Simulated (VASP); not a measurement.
A run of VASP 6.6.1 is set up as follows.

The input INCAR:

```
SYSTEM = Mo2SeS3
ALGO = Fast
DIPOL = 0.5 0.5 0.499
EDIFF = 1E-6
EDIFFG = -0.006
ENCUT = 520
GGA = PS
IBRION = 2
IDIPOL = 3
ISIF = 2
ISMEAR = 0
IVDW = 12
LASPH = .TRUE.
LCHARG = .FALSE.
LDIPOL = .TRUE.
LREAL = .FALSE.
LWAVE = .FALSE.
NELM = 100
NSW = 90
PREC = Accurate
SIGMA = 0.04
```

File KPOINTS:

```
k-points
0
G
  12 12 1
  0 0 0
```

File POSCAR:

```
Mo2SeS3
1.0
    3.1167683207      0.0000000000      0.0000000000
   -1.5583841603      2.6992005139      0.0000000000
    0.0000000000      0.0000000000     24.5200000000
S Mo Se
3 2 1
Selective dynamics
Direct
    0.6666670000      0.3333330000      0.3058727569  F F T
    0.6666670000      0.3333330000      0.4331158238  T T T
    0.0000000000      0.0000000000      0.5636215334  F F T
    0.3333330000      0.6666670000      0.3694942904  T T T
    0.3333330000      0.6666670000      0.6260195759  T T T
    0.0000000000      0.0000000000      0.6941272431  T T T
```

Potentials or basis: VASP PAW PBE potentials, release 64 (S, Mo_sv, Se).

The run is started by

```sh
$ cat potpaw_PBE.64/S/POTCAR potpaw_PBE.64/Mo_sv/POTCAR potpaw_PBE.64/Se/POTCAR > POTCAR
$ mpirun -np 1 vasp_std > vasp.out
```

(1) Predict the energy gained by relaxing.

(2) Estimate the dispersion energy per atom.

## Answers

(1) 13.8 meV/atom.

(2) -0.340 eV.

Time and hardware: the PBEsol+D3(BJ) relaxation behind this (6 atoms in its input) needed 25 min on one MPI rank of Intel Xeon Platinum 8488C (Sapphire Rapids). The host was shared with other jobs, which can slow a run.
